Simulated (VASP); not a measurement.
Data:

```
CELL_PARAMETERS angstrom
      0.00000     2.26284     2.26284
      2.26284     0.00000     2.26284
      2.26284     2.26284     0.00000
ATOMIC_POSITIONS crystal
  Nb 0.00000 0.00000 0.00000
  N  0.50000 0.50000 0.50000
```

Method: RPBE GGA, VASP's PBE PAW potentials (set 64) (plane waves; VASP). Numerical set-up: 520 eV cut-off, 14×14×14 Γ-centred mesh, first-order Methfessel-Paxton smearing of 0.10 eV, potentials Nb_sv N.

### Question
Give the stress tensor in GPa (positive for a compressed cell).

### Answer

```
-14.91    0.00    0.00
  0.00  -14.91    0.00
  0.00    0.00  -14.91
```
The pressure is its mean diagonal, -14.91 GPa.

The compound is NbN in the rock salt structure, the cubic δ form, which competes with hexagonal ones. This cell is one point of a volume scan, at 1.06 of the reference volume. VASP warned that the highest band is occupied, so more bands are needed.
